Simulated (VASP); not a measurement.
These are PBE GGA, VASP's PBE PAW potentials (set 64) (plane waves; VASP) values and carry that method's errors.

Input for VASP

File KPOINTS:
```
Automatic mesh
0
Gamma
1 1 1
0 0 0
```

INCAR:
```
SYSTEM=Sr8Ti8O23
PREC=Normal; ENCUT=400; LREAL=Auto
LASPH=.True.; ISYM=0
EDIFF=1E-5; NELM=100; NELMIN=4
ALGO=Fast; LMAXMIX=4
ISMEAR=0; SIGMA=0.05
GGA=PE
IBRION=2; NSW=60; ISIF=2
EDIFFG=-0.03
LWAVE=.True.; LCHARG=.False.
```

POSCAR:
```
Sr8Ti8O23
1
    7.8928197810     0.0000000000     0.0000000000
    0.0000000000     7.8928197810     0.0000000000
    0.0000000000     0.0000000000     7.8928197810
Sr Ti O
8 8 23
Direct
  0.0000000000   0.0000000000   0.0000000000
  0.0057030000   0.0016360000   0.4968340000
  0.0000000000   0.5000000000   0.0000000000
  0.0027510000   0.5043470000   0.4950580000
  0.5000000000   0.0000000000   0.0000000000
  0.4988660000  -0.0020450000   0.5057570000
  0.5000000000   0.5000000000   0.0000000000
  0.5039260000   0.5051810000   0.5019110000
  0.2451700000   0.2513030000   0.2503260000
  0.2511800000   0.2546060000   0.7442300000
  0.2500000000   0.7500000000   0.2500000000
  0.2500000000   0.7500000000   0.7500000000
  0.7500000000   0.2500000000   0.2500000000
  0.7500000000   0.2500000000   0.7500000000
  0.7500000000   0.7500000000   0.2500000000
  0.7500000000   0.7500000000   0.7500000000
  0.2495390000  -0.0003650000   0.2516960000
  0.0054400000   0.2540320000   0.2556790000
  0.2500000000   0.2500000000   0.0000000000
  0.2545340000   0.0028140000   0.7473930000
 -0.0001860000   0.2543990000   0.7513100000
  0.2555270000   0.5005490000   0.2519500000
  0.0000000000   0.7500000000   0.2500000000
  0.2500000000   0.7500000000   0.0000000000
  0.2471970000   0.4973630000   0.7453160000
  0.0000000000   0.7500000000   0.7500000000
  0.2500000000   0.7500000000   0.5000000000
  0.7500000000   0.0000000000   0.2500000000
  0.5057240000   0.2438160000   0.2560860000
  0.7500000000   0.2500000000   0.0000000000
  0.7500000000   0.0000000000   0.7500000000
  0.5028000000   0.2528430000   0.7450720000
  0.7500000000   0.2500000000   0.5000000000
  0.7500000000   0.5000000000   0.2500000000
  0.5000000000   0.7500000000   0.2500000000
  0.7500000000   0.7500000000   0.0000000000
  0.7500000000   0.5000000000   0.7500000000
  0.5000000000   0.7500000000   0.7500000000
  0.7500000000   0.7500000000   0.5000000000
```

POTCAR, in this order: Sr_sv Ti O (PBE.64 set). Program: vasp_gam.

Output

### OSZICAR
```
...
DAV:   1    -0.305564001284E+03    0.88540E-02   -0.42078E+00   300   0.587E+00    0.484E-01
RMM:   2    -0.305577393112E+03   -0.13392E-01   -0.94763E-02   301   0.104E+00    0.105E+00
RMM:   3    -0.305574896473E+03    0.24966E-02   -0.24221E-02   356   0.470E-01    0.488E-01
RMM:   4    -0.305574301163E+03    0.59531E-03   -0.52676E-03   451   0.213E-01    0.240E-01
RMM:   5    -0.305574152576E+03    0.14859E-03   -0.20571E-03   421   0.128E-01    0.177E-01
RMM:   6    -0.305573980825E+03    0.17175E-03   -0.11995E-03   426   0.975E-02    0.372E-02
RMM:   7    -0.305574027237E+03   -0.46412E-04   -0.54327E-04   477   0.519E-02    0.225E-02
RMM:   8    -0.305574047806E+03   -0.20569E-04   -0.27558E-04   427   0.333E-02    0.154E-02
RMM:   9    -0.305574060555E+03   -0.12749E-04   -0.17605E-04   368   0.267E-02    0.782E-03
RMM:  10    -0.305574071809E+03   -0.11254E-04   -0.13235E-04   343   0.227E-02    0.474E-03
RMM:  11    -0.305574078948E+03   -0.71390E-05   -0.81542E-05   312   0.198E-02
  54 F= -.30557408E+03 E0= -.30556775E+03  d E =-.268747E-02
       N       E                     dE             d eps       ncg     rms          rms(c)
DAV:   1    -0.305572912047E+03    0.11598E-02   -0.12444E+00   300   0.319E+00    0.276E-01
RMM:   2    -0.305582181560E+03   -0.92695E-02   -0.29676E-02   302   0.575E-01    0.111E+00
RMM:   3    -0.305575919777E+03    0.62618E-02   -0.78661E-03   360   0.283E-01    0.187E-01
RMM:   4    -0.305575920743E+03   -0.96679E-06   -0.17377E-03   449   0.113E-01    0.115E-01
RMM:   5    -0.305575899401E+03    0.21342E-04   -0.66893E-04   435   0.711E-02    0.686E-02
RMM:   6    -0.305575871083E+03    0.28318E-04   -0.32088E-04   434   0.489E-02    0.149E-02
RMM:   7    -0.305575886175E+03   -0.15092E-04   -0.17494E-04   394   0.268E-02    0.106E-02
RMM:   8    -0.305575892335E+03   -0.61602E-05   -0.76995E-05   316   0.193E-02
  55 F= -.30557589E+03 E0= -.30556966E+03  d E =-.181339E-02
       N       E                     dE             d eps       ncg     rms          rms(c)
DAV:   1    -0.305560589872E+03    0.15296E-01   -0.72740E+00   300   0.770E+00    0.674E-01
RMM:   2    -0.305610268550E+03   -0.49679E-01   -0.17223E-01   301   0.139E+00    0.224E+00
RMM:   3    -0.305577955319E+03    0.32313E-01   -0.44887E-02   344   0.685E-01    0.442E-01
RMM:   4    -0.305577968089E+03   -0.12770E-04   -0.10132E-02   453   0.275E-01    0.276E-01
RMM:   5    -0.305577822799E+03    0.14529E-03   -0.34976E-03   445   0.165E-01    0.163E-01
RMM:   6    -0.305577663752E+03    0.15905E-03   -0.16946E-03   446   0.114E-01    0.345E-02
RMM:   7    -0.305577729399E+03   -0.65648E-04   -0.74306E-04   493   0.599E-02    0.259E-02
RMM:   8    -0.305577764550E+03   -0.35151E-04   -0.40747E-04   473   0.404E-02    0.175E-02
RMM:   9    -0.305577788649E+03   -0.24099E-04   -0.26964E-04   397   0.335E-02    0.914E-03
RMM:  10    -0.305577806372E+03   -0.17723E-04   -0.21156E-04   381   0.292E-02    0.467E-03
RMM:  11    -0.305577818771E+03   -0.12399E-04   -0.13855E-04   361   0.252E-02    0.426E-03
RMM:  12    -0.305577828959E+03   -0.10188E-04   -0.11411E-04   348   0.228E-02    0.338E-03
RMM:  13    -0.305577836064E+03   -0.71054E-05   -0.82022E-05   324   0.204E-02
  56 F= -.30557784E+03 E0= -.30557182E+03  d E =-.375712E-02
       N       E                     dE             d eps       ncg     rms          rms(c)
DAV:   1    -0.305573417707E+03    0.44113E-02   -0.27890E+00   300   0.476E+00    0.399E-01
RMM:   2    -0.305588136163E+03   -0.14718E-01   -0.64370E-02   301   0.847E-01    0.127E+00
RMM:   3    -0.305580420508E+03    0.77157E-02   -0.16585E-02   357   0.400E-01    0.305E-01
RMM:   4    -0.305580336120E+03    0.84387E-04   -0.36032E-03   455   0.166E-01    0.172E-01
RMM:   5    -0.305580288226E+03    0.47895E-04   -0.13750E-03   440   0.104E-01    0.120E-01
RMM:   6    -0.305580195905E+03    0.92321E-04   -0.69925E-04   444   0.730E-02    0.219E-02
RMM:   7    -0.305580225170E+03   -0.29265E-04   -0.31818E-04   450   0.389E-02    0.143E-02
RMM:   8    -0.305580239034E+03   -0.13864E-04   -0.17203E-04   383   0.271E-02    0.107E-02
RMM:   9    -0.305580247681E+03   -0.86473E-05   -0.10925E-04   351   0.223E-02    0.613E-03
RMM:  10    -0.305580254930E+03   -0.72485E-05   -0.82889E-05   344   0.197E-02
  57 F= -.30558025E+03 E0= -.30557432E+03  d E =-.241887E-02
       N       E                     dE             d eps       ncg     rms          rms(c)
DAV:   1    -0.305559625178E+03    0.20623E-01   -0.91032E+00   300   0.860E+00    0.728E-01
RMM:   2    -0.305605408737E+03   -0.45784E-01   -0.20969E-01   300   0.153E+00    0.205E+00
RMM:   3    -0.305582446484E+03    0.22962E-01   -0.54261E-02   351   0.726E-01    0.553E-01
RMM:   4    -0.305582142531E+03    0.30395E-03   -0.11701E-02   454   0.301E-01    0.311E-01
RMM:   5    -0.305581992250E+03    0.15028E-03   -0.44516E-03   438   0.186E-01    0.224E-01
RMM:   6    -0.305581672325E+03    0.31992E-03   -0.21625E-03   449   0.129E-01    0.472E-02
RMM:   7    -0.305581758237E+03   -0.85912E-04   -0.95864E-04   493   0.671E-02    0.272E-02
RMM:   8    -0.305581797100E+03   -0.38863E-04   -0.46942E-04   479   0.449E-02    0.191E-02
RMM:   9    -0.305581823093E+03   -0.25992E-04   -0.31149E-04   421   0.364E-02    0.104E-02
RMM:  10    -0.305581842251E+03   -0.19158E-04   -0.22758E-04   393   0.314E-02    0.598E-03
RMM:  11    -0.305581858068E+03   -0.15817E-04   -0.17652E-04   374   0.275E-02    0.505E-03
RMM:  12    -0.305581868709E+03   -0.10641E-04   -0.11932E-04   348   0.242E-02    0.382E-03
RMM:  13    -0.305581876962E+03   -0.82531E-05   -0.94605E-05   344   0.221E-02
  58 F= -.30558188E+03 E0= -.30557609E+03  d E =-.404090E-02
       N       E                     dE             d eps       ncg     rms          rms(c)
DAV:   1    -0.305575150903E+03    0.67178E-02   -0.36910E+00   300   0.545E+00    0.442E-01
RMM:   2    -0.305594965607E+03   -0.19815E-01   -0.85884E-02   300   0.980E-01    0.147E+00
RMM:   3    -0.305584379356E+03    0.10586E-01   -0.22016E-02   355   0.466E-01    0.305E-01
RMM:   4    -0.305584365831E+03    0.13525E-04   -0.49920E-03   457   0.194E-01    0.198E-01
RMM:   5    -0.305584289206E+03    0.76626E-04   -0.17554E-03   441   0.115E-01    0.129E-01
RMM:   6    -0.305584176221E+03    0.11298E-03   -0.93156E-04   442   0.835E-02    0.241E-02
RMM:   7    -0.305584214347E+03   -0.38125E-04   -0.41345E-04   472   0.445E-02    0.178E-02
RMM:   8    -0.305584232274E+03   -0.17927E-04   -0.22147E-04   423   0.301E-02    0.125E-02
RMM:   9    -0.305584242495E+03   -0.10221E-04   -0.12907E-04   371   0.244E-02    0.687E-03
RMM:  10    -0.305584251471E+03   -0.89760E-05   -0.10139E-04   350   0.217E-02    0.372E-03
RMM:  11    -0.305584257461E+03   -0.59901E-05   -0.67777E-05   341   0.187E-02
  59 F= -.30558426E+03 E0= -.30557846E+03  d E =-.238050E-02
       N       E                     dE             d eps       ncg     rms          rms(c)
DAV:   1    -0.305569974789E+03    0.14277E-01   -0.62617E+00   300   0.710E+00    0.580E-01
RMM:   2    -0.305602429682E+03   -0.32455E-01   -0.14541E-01   300   0.128E+00    0.181E+00
RMM:   3    -0.305585626511E+03    0.16803E-01   -0.37257E-02   346   0.606E-01    0.399E-01
RMM:   4    -0.305585584044E+03    0.42467E-04   -0.84196E-03   451   0.252E-01    0.260E-01
RMM:   5    -0.305585445855E+03    0.13819E-03   -0.29163E-03   442   0.148E-01    0.168E-01
RMM:   6    -0.305585249929E+03    0.19593E-03   -0.15121E-03   447   0.106E-01    0.311E-02
RMM:   7    -0.305585311081E+03   -0.61152E-04   -0.65365E-04   483   0.549E-02    0.230E-02
RMM:   8    -0.305585338217E+03   -0.27137E-04   -0.32814E-04   462   0.362E-02    0.159E-02
RMM:   9    -0.305585355390E+03   -0.17173E-04   -0.20752E-04   383   0.291E-02    0.781E-03
RMM:  10    -0.305585367577E+03   -0.12187E-04   -0.14385E-04   363   0.250E-02    0.473E-03
RMM:  11    -0.305585376003E+03   -0.84265E-05   -0.94760E-05   354   0.217E-02
  60 F= -.30558538E+03 E0= -.30557954E+03  d E =-.349904E-02
```

### OUTCAR
```
------------------------ aborting loop because EDIFF is reached ----------------------------------------
  FORCE on cell =-STRESS in cart. coord.  units (eV):
  Direction    XX          YY          ZZ          XY          YZ          ZX
  --------------------------------------------------------------------------------------
  Total        8.9025855     -7.1025431     -1.9688888      0.0485500      0.3679339      0.7233625
  in kB       29.0088275    -23.1434393     -6.4155696      0.1581989      1.1989023      2.3570565
  external PRESSURE =      -0.1833938 kB  Pullay stress =       0.0000000 kB
  volume of cell :      491.70
      direct lattice vectors                 reciprocal lattice vectors
     7.892819781  0.000000000  0.000000000     0.126697432  0.000000000  0.000000000
     0.000000000  7.892819781  0.000000000     0.000000000  0.126697432  0.000000000
     0.000000000  0.000000000  7.892819781     0.000000000  0.000000000  0.126697432
 POSITION                                       TOTAL-FORCE (eV/Angst)
 -----------------------------------------------------------------------------------
      7.66402      7.86526      7.86435        -0.001567      0.026324      0.011300
      7.71516      0.00481      3.94569         0.026164      0.006182     -0.027245
      7.67017      4.00225      0.01410        -0.015470      0.016629     -0.003306
      7.72713      3.94165      3.90014        -0.002923      0.037229     -0.024703
      3.86620      7.77452      7.84090         0.085553      0.036881      0.066919
      3.92935      7.78568      3.95529         0.053155      0.021295     -0.002291
      3.89274      4.09025      7.87632         0.027288     -0.005969      0.060154
      3.95227      4.05998      3.90473         0.016460     -0.008335      0.034362
      1.90724      2.03507      1.83451         0.012796     -0.025271     -0.056764
      1.91754      1.96609      6.04306         0.082496      0.017280     -0.014325
      1.84440      6.00170      1.96507        -0.028294     -0.032513     -0.005797
      1.84576      5.89313      5.86449         0.063882     -0.010186      0.006154
      5.71572      1.98554      1.99362        -0.055698     -0.035332      0.021640
      5.72280      1.98181      5.85326        -0.073745     -0.005984     -0.007341
      5.79972      5.96343      1.94237        -0.027875     -0.020174      0.048138
      5.81562      5.91142      5.87866        -0.003458     -0.009464      0.019867
      2.04772      0.03313      2.08546        -0.042832      0.014868      0.019545
      0.12772      2.00187      2.18868        -0.025285     -0.020731     -0.017859
      2.02276      2.02443      7.88743         0.007849      0.000234      0.010524
      2.20126      0.05633      5.85381        -0.047829      0.004974     -0.040922
      0.15517      1.92893      5.64638        -0.046668      0.003899     -0.026242
      2.16403      3.88162      2.15722        -0.016480     -0.008744      0.038326
      0.05128      5.75244      1.92889        -0.002900     -0.020117     -0.002623
      2.16774      5.91438      0.04685        -0.012740      0.019893     -0.028215
      2.11081      3.93577      5.80442        -0.064589     -0.011383     -0.007547
      0.05800      6.00348      6.11217        -0.031555      0.028696      0.019331
      2.07385      5.96608      3.96934        -0.053092     -0.033715     -0.014125
      6.08865      0.00207      1.98035         0.026570     -0.001932     -0.036490
      3.88723      1.89260      2.31272         0.025519     -0.060266      0.001625
      5.93302      1.96035      7.88013         0.003641      0.007347     -0.020771
      5.99969      0.02853      5.91676        -0.009301      0.018085     -0.014226
      3.89405      2.02103      5.53419         0.047324      0.005151      0.014772
      6.04469      1.98433      3.93219         0.071325      0.018240     -0.020702
      5.95852      3.90735      1.94937        -0.006693      0.023581     -0.022373
      3.99046      5.90031      2.04000         0.003973     -0.022613      0.026267
      5.97531      5.93438      0.01824        -0.039530      0.010865     -0.002082
      6.08794      3.93535      5.93514         0.002452     -0.000645     -0.010946
      4.00579      5.91252      5.97775         0.002374     -0.011796     -0.004562
      6.07404      5.91215      3.95785         0.049702      0.027518      0.012532
 -----------------------------------------------------------------------------------
    total drift:                               -0.028595     -0.036292     -0.017735
  FREE ENERGIE OF THE ION-ELECTRON SYSTEM (eV)
  ---------------------------------------------------
  free  energy   TOTEN  =      -305.5853760034 eV

  energy  without entropy=     -305.5737033534  energy(sigma->0) =     -305.57953968
```
(Selected blocks of OUTCAR.)

### CONTCAR
```
Sr8Ti8O23
   1.00000000000000
     7.8928197810000000    0.0000000000000000    0.0000000000000000
     0.0000000000000000    7.8928197810000000    0.0000000000000000
     0.0000000000000000    0.0000000000000000    7.8928197810000000
  Sr              Ti              O
     8     8    23
Direct
     0.9710113245372624    0.9965081789905147    0.9963928878499944
     0.9774904958780638    0.0006090583715951    0.4999083890975212
     0.9717903786654313    0.5070753576704713    0.0017862997919904
     0.9790070911359354    0.4993970134054471    0.4941372573789268
     0.4898371735250793    0.9850114872703405    0.9934220383748044
     0.4978388982196036    0.9864257798412436    0.5011252501273777
     0.4931995805836070    0.5182239331362675    0.9979091808899178
     0.5007423465321322    0.5143888558718764    0.4947195036241158
     0.2416418115434571    0.2578385247897352    0.2324274954846695
     0.2429475153158417    0.2490988790398254    0.7656407441724837
     0.2336804568086035    0.7603998307584307    0.2489691579098313
     0.2338526639999429    0.7466449752508258    0.7430162114594222
     0.7241665967392078    0.2515625565462626    0.2525864528141010
     0.7250642377901565    0.2510899176430147    0.7415924145228695
     0.7348092288561501    0.7555513380825373    0.2460930196512378
     0.7368245761775906    0.7489617518428091    0.7448113467163141
     0.2594405488436245    0.0041980042724857    0.2642218043987656
     0.0161816720480006    0.2536320273240454    0.2773001397003589
     0.2562787223186248    0.2564900898777868    0.9993170148834050
     0.2788934686419156    0.0071364093332718    0.7416627486830353
     0.0196598052184211    0.2443902312941348    0.7153824226301385
     0.2741774378913546    0.4917908346348810    0.2733140223685527
     0.0064975842226689    0.7288188905918120    0.2443856958757652
     0.2746466090721779    0.7493369371318965    0.0059357921321138
     0.2674343151947063    0.4986524423121401    0.7354047091331103
     0.0073480176333230    0.7606256589247371    0.7743957603713564
     0.2627511417525014    0.7558870183472802    0.5029048703826383
     0.7714164683276484    0.0002626774722312    0.2509055934267182
     0.4925025942157791    0.2397869990864119    0.2930162643431501
     0.7516990083740147    0.2483708628570995    0.9983926915126028
     0.7601451961866097    0.0036147581969495    0.7496384368403723
     0.4933656607752407    0.2560592083171200    0.7011680663980331
     0.7658461871298780    0.2514099258564823    0.4981983494502968
     0.7549294943423831    0.4950509986940143    0.2469797208738499
     0.5055811598484505    0.7475538968755824    0.2584628076300926
     0.7570568403748559    0.7518707527247525    0.0023109244482280
     0.7713268471419553    0.4985984359313673    0.7519674595245062
     0.5075227965178325    0.7491008402297114    0.7573651833706455
     0.7695650476199675    0.7490536612026107    0.5014498717567025
```

File stdout:
```
...
RMM:  13    -0.305581876962E+03   -0.82531E-05   -0.94605E-05   344   0.221E-02
  58 F= -.30558188E+03 E0= -.30557609E+03  d E =-.404090E-02
 curvature:  -5.56 expect dE=-0.336E-01 dE for cont linesearch -0.213E-05
 trial: gam= 1.13323 g(F)=  0.603E-02 g(S)=  0.000E+00 ort = 0.125E-03 (trialstep = 0.519E+00)
 search vector abs. value=  0.589E-01
 bond charge predicted
       N       E                     dE             d eps       ncg     rms          rms(c)
DAV:   1    -0.305575150903E+03    0.67178E-02   -0.36910E+00   300   0.545E+00    0.442E-01
RMM:   2    -0.305594965607E+03   -0.19815E-01   -0.85884E-02   300   0.980E-01    0.147E+00
RMM:   3    -0.305584379356E+03    0.10586E-01   -0.22016E-02   355   0.466E-01    0.305E-01
RMM:   4    -0.305584365831E+03    0.13525E-04   -0.49920E-03   457   0.194E-01    0.198E-01
RMM:   5    -0.305584289206E+03    0.76626E-04   -0.17554E-03   441   0.115E-01    0.129E-01
RMM:   6    -0.305584176221E+03    0.11298E-03   -0.93156E-04   442   0.835E-02    0.241E-02
RMM:   7    -0.305584214347E+03   -0.38125E-04   -0.41345E-04   472   0.445E-02    0.178E-02
RMM:   8    -0.305584232274E+03   -0.17927E-04   -0.22147E-04   423   0.301E-02    0.125E-02
RMM:   9    -0.305584242495E+03   -0.10221E-04   -0.12907E-04   371   0.244E-02    0.687E-03
RMM:  10    -0.305584251471E+03   -0.89760E-05   -0.10139E-04   350   0.217E-02    0.372E-03
RMM:  11    -0.305584257461E+03   -0.59901E-05   -0.67777E-05   341   0.187E-02
  59 F= -.30558426E+03 E0= -.30557846E+03  d E =-.238050E-02
 trial-energy change:   -0.002380  1 .order   -0.002508   -0.003203   -0.001812
 step:   1.1945(harm=  1.1945)  dis= 0.02119  next Energy=  -305.585564 (dE=-0.369E-02)
 bond charge predicted
       N       E                     dE             d eps       ncg     rms          rms(c)
DAV:   1    -0.305569974789E+03    0.14277E-01   -0.62617E+00   300   0.710E+00    0.580E-01
RMM:   2    -0.305602429682E+03   -0.32455E-01   -0.14541E-01   300   0.128E+00    0.181E+00
RMM:   3    -0.305585626511E+03    0.16803E-01   -0.37257E-02   346   0.606E-01    0.399E-01
RMM:   4    -0.305585584044E+03    0.42467E-04   -0.84196E-03   451   0.252E-01    0.260E-01
RMM:   5    -0.305585445855E+03    0.13819E-03   -0.29163E-03   442   0.148E-01    0.168E-01
RMM:   6    -0.305585249929E+03    0.19593E-03   -0.15121E-03   447   0.106E-01    0.311E-02
RMM:   7    -0.305585311081E+03   -0.61152E-04   -0.65365E-04   483   0.549E-02    0.230E-02
RMM:   8    -0.305585338217E+03   -0.27137E-04   -0.32814E-04   462   0.362E-02    0.159E-02
WARNING in EDDRMM: call to ZHEGV failed, returncode =   8  4     34
RMM:   9    -0.305585355390E+03   -0.17173E-04   -0.20752E-04   383   0.291E-02    0.781E-03
RMM:  10    -0.305585367577E+03   -0.12187E-04   -0.14385E-04   363   0.250E-02    0.473E-03
RMM:  11    -0.305585376003E+03   -0.84265E-05   -0.94760E-05   354   0.217E-02
  60 F= -.30558538E+03 E0= -.30557954E+03  d E =-.349904E-02
 curvature:  -5.70 expect dE=-0.296E-01 dE for cont linesearch -0.885E-05
 trial: gam= 0.56219 g(F)=  0.519E-02 g(S)=  0.000E+00 ort = 0.302E-03 (trialstep = 0.654E+00)
 search vector abs. value=  0.242E-01
 writing wavefunctions
```

Convergence was not reached.

The run did not end as a converged relaxation. At this cut-off the stress carries a Pulay error, which pulls relaxed volumes low. The supercell is sampled at Γ alone, which is coarse: total energies, forces, the relaxed distortions, pressure and levels can be off, energies of defects by several tenths of an eV.

The cell is a 2×2×2 supercell of cubic perovskite SrTiO3 with one oxygen atom removed (a neutral oxygen vacancy), its lattice vectors held fixed. The run is not spin-polarised, so no state with unpaired spins was tried.
